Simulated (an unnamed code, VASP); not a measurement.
# Ru (generalised stacking fault on (001) of Ru (basal plane)) in two plane-wave programs, part 2 of 2

Wanted: the spread between two codes on one cell, functional and k mesh. The cell is taken from a series of runs on this material, whose earlier steps may have relaxed, scaled, displaced or heated it; both programs get it as it stands.

VASP 6.6.1 and the unnamed code.

So far. Step 2 (VASP: single point, PBE, pair 1): The run ends at a pressure of 2.95 GPa, with forces up to 0.69 eV/Å.

**5. The unnamed code: single point, PBE, pair 2**

Level of this step: the unnamed code beside VASP: Kohn-Sham DFT, plane waves, PBE (unnamed code).

With cell and atoms fixed, the geometry can't cause a difference; cores, projectors, grids and the points listed under the comparison can.

The cell is taken from a series of runs on this material, whose earlier steps may have relaxed, scaled, displaced or heated it; both programs get it as it stands.

input.yaml reads:

```yaml
crystal:
  lattice:
    - [2.715, 0.0, 0.0]
    - [-1.3575, 2.35126, 0.0]
    - [0.40725, -0.23513, 25.68]
  atoms:
    - { symbol: Ru, position: [0.30534, 0.69466, 0.27981] }
    - { symbol: Ru, position: [0.96378, 0.03622, 0.36215] }
    - { symbol: Ru, position: [0.28882, 0.71118, 0.4451] }
    - { symbol: Ru, position: [0.94712, 0.05288, 0.52872] }
    - { symbol: Ru, position: [0.27215, 0.72785, 0.61187] }
    - { symbol: Ru, position: [0.93051, 0.06949, 0.69483] }
    - { symbol: Ru, position: [0.25554, 0.74446, 0.77791] }
    - { symbol: Ru, position: [0.9139, 0.0861, 0.86087] }
    - { symbol: Ru, position: [0.23893, 0.76107, 0.94402] }
    - { symbol: Ru, position: [0.89723, 0.10277, 0.02764] }
    - { symbol: Ru, position: [0.22228, 0.77772, 0.11059] }
    - { symbol: Ru, position: [0.88071, 0.11929, 0.19293] }
kpoints:
  mp_grid: { grid: [11, 11, 1] }
hamiltonian:
  xc: pbe
scf:
  occupations: { method: fermi_dirac, width: 0.1 }
output:
  forces: true
  stress: true
  populations: true
  dos:
    method: { smearing: { sigma: 0.08 } }
    de: 0.1
    projected: { site_lists: { Ru: [Ru] } }
  eigenvalues: true
  write_density: true
  write_potential: true
  volumetric_format: npy
```

Launch:

```
dft run input.yaml --threads 6 --pin off --max-ram 102400MiB --backend cuda --events-out ev --progress --plain --runs-dir out
```

Numbers of over 12 decimals in the logs are rounded to 6 here.

Log:

```text
[...]
--- Löwdin populations: 12 sites ---
  site symbol       q [e]
     0     Ru     15.9181
     1     Ru     15.8975
     2     Ru     15.9118
     3     Ru     15.9110
     4     Ru     15.9071
     5     Ru     15.9095
     6     Ru     15.9095
     7     Ru     15.9071
     8     Ru     15.9110
     9     Ru     15.9118
    10     Ru     15.8975
    11     Ru     15.9181
  spilling = 0.005678 (of n_electrons = 192.000000)
[key lines of the parts left out:]
SCF converged after 8 iterations
Free energy (F): -70544.145296 eV
Fermi energy:    23.316843 eV
P = ⅓ Tr σ = 3.3083 GPa (33.083 kbar)
```

The job ended after 5.1 s (1 × NVIDIA H100 80GB HBM3 with 6 threads of AMD EPYC 7R13 (Zen 3), shared host; peak memory 1 GiB).

**6. VASP: single point, PBE, pair 2**

The same cell, functional, mesh and smearing now go to VASP, with its own data sets.

INCAR reads:

```
SYSTEM = Ru
PREC = Accurate
ENCUT = 500
EDIFF = 1E-06
NELM = 120
ISMEAR = -1
SIGMA = 0.1
LREAL = .FALSE.
ALGO = Normal
GGA = PE
NBANDS = 104
LASPH = .TRUE.
LORBIT = 11
LWAVE = .FALSE.
LCHARG = .FALSE.
ISIF = 2
GGA_COMPAT = .FALSE.
KPAR = 2
```

POSCAR reads:

```
Ru
1.0
    2.7150000000      0.0000000000      0.0000000000
   -1.3575000000      2.3512600000      0.0000000000
    0.4072500000     -0.2351300000     25.6800000000
Ru
12
Direct
    0.3053400000      0.6946600000      0.2798100000
    0.9637750000      0.0362250000      0.3621500000
    0.2888200000      0.7111800000      0.4451000000
    0.9471200000      0.0528800000      0.5287200000
    0.2721500000      0.7278500000      0.6118700000
    0.9305100000      0.0694900000      0.6948300000
    0.2555400000      0.7444600000      0.7779100000
    0.9139000000      0.0861000000      0.8608700000
    0.2389300000      0.7610700000      0.9440200000
    0.8972300000      0.1027700000      0.0276400000
    0.2222750000      0.7777250000      0.1105900000
    0.8807100000      0.1192900000      0.1929300000
```

KPOINTS reads:

```
Automatic mesh
0
Gamma
11 11 1
0 0 0
```

Potentials, in the order of the species: Ru_pv (PBE family, release 64).

Launch:

```
mpirun -np 2 vasp_std
```

Log:

```text
[... set-up lines as in an earlier step ...]
 entering main loop
       N       E                     dE             d eps       ncg     rms          rms(c)
DAV:   1     0.221507223490E+04    0.22151E+04   -0.97207E+04  7528   0.175E+03
DAV:   2    -0.235872795356E+02   -0.22387E+04   -0.21665E+04  7704   0.572E+02
DAV:   3    -0.115278214766E+03   -0.91691E+02   -0.85239E+02  8496   0.116E+02
DAV:   4    -0.118365430562E+03   -0.30872E+01   -0.29536E+01  8480   0.159E+01
[...]
DAV:  20    -0.110695086618E+03    0.29212E-05   -0.16249E-06  4928   0.115E-02    0.304E-02
DAV:  21    -0.110695084191E+03    0.24263E-05   -0.28988E-06  6464   0.736E-03    0.150E-02
DAV:  22    -0.110695083770E+03    0.42158E-06   -0.46483E-07  4216   0.447E-03
   1 F= -.11069508E+03 E0= -.11051590E+03  d E =-.358366E+00
```

Parts of OUTCAR (step 6):

```text
  Total        2.1572088      2.6775027      5.0403146      0.4505863      0.5787958     -1.0025050
  in kB       21.0832349     26.1682691     49.2609426      4.4037539      5.6567955     -9.7978688
  external PRESSURE =      32.1708155 kB  Pullay stress =       0.0000000 kB

 POSITION                                       TOTAL-FORCE (eV/Angst)
 -----------------------------------------------------------------------------------
     -0.00005      1.56753      7.18552        -0.583460      0.336861     -0.018680
      2.71496      0.00002      9.30001         0.077090     -0.044508      0.027488
     -0.00001      1.56751     11.43017         0.001789     -0.001033      0.020736
      2.71497      0.00002     13.57753        -0.026144      0.015094     -0.017308
      0.00001      1.56750     15.71282         0.006353     -0.003668     -0.051190
      2.71497      0.00001     17.84323        -0.017790      0.010271     -0.020895
     -0.00001      1.56751     19.97673         0.017790     -0.010271      0.020895
      2.71495      0.00003     22.10714        -0.006353      0.003668      0.051190
     -0.00001      1.56751     24.24243         0.026144     -0.015094      0.017308
      2.30773      0.23514      0.70980        -0.001789      0.001033     -0.020736
     -0.40725      1.80263      2.83995        -0.077090      0.044508     -0.027488
      2.30776      0.23512      4.95444         0.583460     -0.336861      0.018680
 -----------------------------------------------------------------------------------
    total drift:                                0.000018     -0.000011      0.000098

  FREE ENERGIE OF THE ION-ELECTRON SYSTEM (eV)
  ---------------------------------------------------
  free  energy   TOTEN  =      -110.6950837698 eV

  energy  without entropy=     -110.3367178554  energy(sigma->0) =     -110.51590081

[... 1 part as in an earlier step ...]

[... 2 further parts left out ...]
[key lines of the parts left out:]
E-fermi :  12.6991
```

The run ends at a pressure of 3.22 GPa, with forces up to 0.67 eV/Å.

**7. Comparison**

What differs besides the data sets and the points named for the pairs above, as far as they apply: the data sets hold 192 valence electrons in the unnamed code (on its default PAW (the set named soft_2) files) and 168 in VASP. Total energies have different zeros and are not compared.

Both answers:

```tsv
quantity	unnamed code	VASP	difference
pressure (GPa)	3.31	3.22	+0.09
```

Forces on 7 of the 12 atoms, those with the largest forces and the largest differences (eV/Å; atoms numbered as in POSCAR):

```tsv
atom	unnamed code x, y, z	VASP x, y, z
Ru1	-0.585, 0.338, -0.015	-0.583, 0.337, -0.019
Ru2	0.077, -0.045, 0.026	0.077, -0.045, 0.027
Ru4	-0.026, 0.015, -0.016	-0.026, 0.015, -0.017
Ru5	0.006, -0.004, -0.051	0.006, -0.004, -0.051
Ru8	-0.006, 0.004, 0.051	-0.006, 0.004, 0.051
Ru11	-0.077, 0.045, -0.026	-0.077, 0.045, -0.027
Ru12	0.585, -0.338, 0.015	0.583, -0.337, 0.019
```

The forces differ by 1.1 meV/Å r.m.s., which is 0.7 % of the r.m.s. force of 0.161 eV/Å (both taken over all components).

**8. The unnamed code: single point, PBE, pair 3**

With cell and atoms fixed, the geometry can't cause a difference; cores, projectors, grids and the points listed under the comparison can.

The cell is taken from a series of runs on this material, whose earlier steps may have relaxed, scaled, displaced or heated it; both programs get it as it stands.

input.yaml, the sections that differ from step 5:

```yaml
crystal:
  lattice:
    - [2.715, 0.0, 0.0]
    - [-1.3575, 2.35126, 0.0]
    - [0.543, -0.3135, 25.68]
  atoms:
    - { symbol: Ru, position: [0.29594, 0.70406, 0.28051] }
    - { symbol: Ru, position: [0.95165, 0.04835, 0.36256] }
    - { symbol: Ru, position: [0.27396, 0.72604, 0.44531] }
    - { symbol: Ru, position: [0.92949, 0.07051, 0.52881] }
    - { symbol: Ru, position: [0.25177, 0.74823, 0.61179] }
    - { symbol: Ru, position: [0.90738, 0.09262, 0.69476] }
    - { symbol: Ru, position: [0.2296, 0.7704, 0.77798] }
    - { symbol: Ru, position: [0.8852, 0.1148, 0.86095] }
    - { symbol: Ru, position: [0.20748, 0.79252, 0.94393] }
    - { symbol: Ru, position: [0.86301, 0.13699, 0.02743] }
    - { symbol: Ru, position: [0.18532, 0.81468, 0.11018] }
    - { symbol: Ru, position: [0.84103, 0.15897, 0.19223] }
# kpoints, hamiltonian, scf, output: as in step 5
```

Launch:

```
dft run input.yaml --threads 6 --pin off --max-ram 102400MiB --backend cuda --events-out ev --progress --plain --runs-dir out
```

Log:

```text
[...]
GPU FFT provider: cuFFT
GPU libraries: cuBLAS 13.8.2, cuFFT 12.4.0, cuSOLVER 12.3.4
Crystal: 12 atoms, lattice volume = 163.933 Å³
Basis set: ecut = 420 eV, 3241 PW (Γ), exchange–correlation on 40×40×360 points (8 copies of the dense FFT grid, shifted against one another)
[...]
--- Löwdin populations: 12 sites ---
  site symbol       q [e]
     0     Ru     15.9214
     1     Ru     15.8938
     2     Ru     15.9124
     3     Ru     15.9114
     4     Ru     15.9065
     5     Ru     15.9097
     6     Ru     15.9097
     7     Ru     15.9065
     8     Ru     15.9114
     9     Ru     15.9124
    10     Ru     15.8938
    11     Ru     15.9214
  spilling = 0.005673 (of n_electrons = 192.000000)
[key lines of the parts left out:]
SCF converged after 8 iterations
Free energy (F): -70544.065987 eV
Fermi energy:    23.324002 eV
P = ⅓ Tr σ = 3.5409 GPa (35.409 kbar)
```

Elapsed: 5.2 s, on 1 × NVIDIA H100 80GB HBM3 with 6 threads of AMD EPYC 7R13 (Zen 3), shared host; peak memory 1 GiB.

**9. VASP: single point, PBE, pair 3**

The same cell, functional, mesh and smearing now go to VASP, with its own data sets.

INCAR is that of step 6.

POSCAR reads:

```
Ru
1.0
    2.7150000000      0.0000000000      0.0000000000
   -1.3575000000      2.3512600000      0.0000000000
    0.5430000000     -0.3135000000     25.6800000000
Ru
12
Direct
    0.2959400000      0.7040600000      0.2805100000
    0.9516500000      0.0483500000      0.3625600000
    0.2739600000      0.7260400000      0.4453100000
    0.9294900000      0.0705100000      0.5288100000
    0.2517700000      0.7482300000      0.6117900000
    0.9073750000      0.0926250000      0.6947600000
    0.2295950000      0.7704050000      0.7779800000
    0.8852000000      0.1148000000      0.8609500000
    0.2074800000      0.7925200000      0.9439300000
    0.8630100000      0.1369900000      0.0274300000
    0.1853200000      0.8146800000      0.1101800000
    0.8410300000      0.1589700000      0.1922300000
```

KPOINTS is that of step 6.

Launch:

```
mpirun -np 2 vasp_std
```

Log:

```text
[... set-up lines as in an earlier step ...]
 entering main loop
       N       E                     dE             d eps       ncg     rms          rms(c)
DAV:   1     0.222858218070E+04    0.22286E+04   -0.97401E+04  7536   0.176E+03
DAV:   2    -0.225874698892E+02   -0.22512E+04   -0.21783E+04  7728   0.573E+02
DAV:   3    -0.115120597336E+03   -0.92533E+02   -0.86182E+02  8488   0.117E+02
DAV:   4    -0.118127740633E+03   -0.30071E+01   -0.29015E+01  8504   0.159E+01
[...]
DAV:  22    -0.110615763232E+03    0.14901E-04   -0.25323E-05  8344   0.330E-02    0.156E-02
DAV:  23    -0.110615762121E+03    0.11108E-05   -0.20202E-06  4688   0.787E-03    0.790E-03
DAV:  24    -0.110615761897E+03    0.22435E-06   -0.11870E-06  4576   0.593E-03
   1 F= -.11061576E+03 E0= -.11043940E+03  d E =-.352731E+00
```

OUTCAR, selected parts (step 9):

```text
  Total        2.2025854      2.7807396      5.6531007      0.5006942      0.2738991     -0.4744061
  in kB       21.5267188     27.1772425     55.2499377      4.8934781      2.6769215     -4.6365537
  external PRESSURE =      34.6512997 kB  Pullay stress =       0.0000000 kB

 POSITION                                       TOTAL-FORCE (eV/Angst)
 -----------------------------------------------------------------------------------
      0.00003      1.56749      7.20350        -0.423252      0.244365     -0.007550
      2.71496      0.00002      9.31054         0.107388     -0.062001      0.002683
      0.00001      1.56750     11.43556        -0.000468      0.000270      0.000659
      2.71499      0.00001     13.57984        -0.030106      0.017381     -0.000378
      0.00004      1.56749     15.71077         0.010711     -0.006184     -0.000738
      2.71504     -0.00002     17.84144        -0.023695      0.013680      0.002985
     -0.00003      1.56753     19.97853         0.023695     -0.013680     -0.002985
      2.71497      0.00002     22.10920        -0.010711      0.006184      0.000738
      0.00002      1.56750     24.24012         0.030106     -0.017381      0.000378
      2.17200      0.31350      0.70440         0.000468     -0.000270     -0.000659
     -0.54296      1.88098      2.82942        -0.107388      0.062001     -0.002683
      2.17198      0.31352      4.93647         0.423252     -0.244365      0.007550
 -----------------------------------------------------------------------------------
    total drift:                               -0.000050      0.000029      0.000099

  FREE ENERGIE OF THE ION-ELECTRON SYSTEM (eV)
  ---------------------------------------------------
  free  energy   TOTEN  =      -110.6157618969 eV

  energy  without entropy=     -110.2630304161  energy(sigma->0) =     -110.43939616

[... 1 part as in an earlier step ...]

[... 2 further parts left out ...]
[key lines of the parts left out:]
E-fermi :  12.7063
```

The run ends at a pressure of 3.47 GPa, with forces up to 0.49 eV/Å.

**10. Comparison**

What differs besides the data sets and the points named for the pairs above, as far as they apply: the data sets hold 192 valence electrons in the unnamed code (on its default PAW (the set named soft_2) files) and 168 in VASP. Total energies have different zeros and are not compared.

The two programs side by side:

```tsv
quantity	unnamed code	VASP	difference
pressure (GPa)	3.54	3.47	+0.08
```

Forces on 7 of the 12 atoms, those with the largest forces and the largest differences (eV/Å; atoms numbered as in POSCAR):

```tsv
atom	unnamed code x, y, z	VASP x, y, z
Ru1	-0.424, 0.245, -0.002	-0.423, 0.244, -0.008
Ru2	0.108, -0.062, 0.001	0.107, -0.062, 0.003
Ru4	-0.030, 0.017, 0.001	-0.030, 0.017, 0.000
Ru7	0.024, -0.014, -0.002	0.024, -0.014, -0.003
Ru9	0.030, -0.017, -0.001	0.030, -0.017, 0.000
Ru11	-0.108, 0.062, -0.001	-0.107, 0.062, -0.003
Ru12	0.424, -0.245, 0.002	0.423, -0.244, 0.008
```

The forces differ by 1.4 meV/Å r.m.s., which is 1.2 % of the r.m.s. force of 0.119 eV/Å (both taken over all components).

**11. Results**

- r.m.s. force difference (single point, PBE, pair 1): 0.5 meV/Å
- r.m.s. force difference (single point, PBE, pair 2): 1.1 meV/Å
- r.m.s. force difference (single point, PBE, pair 3): 1.4 meV/Å

In words: The r.m.s. force difference is 1.4 meV/Å (single point, PBE, pair 3), within the 12 meV/Å picked in this series as the mark of a large difference. The data sets hold unlike numbers of valence electrons (192 in the unnamed code and 168 in VASP), so part of the differences may come from the potentials. 1 further pair of this series is not shown here. How closely two codes agree says nothing of how well the functional describes the real material.

[Lines on the potential files, build, host, timing and source positions are cut from VASP's logs without a mark.]

[Logs are printed without paths, hosts, clocks, repeated set-up lines and the standing remarks that a program may print on its own settings, such as how far it seeks lower states.]

[Hosts, paths, dates, database ids (printed as entryN), source tags and the programs' standing remarks are cut or masked in the printed files.]

[VASP runs that did not converge can be left out without a line of their own.]
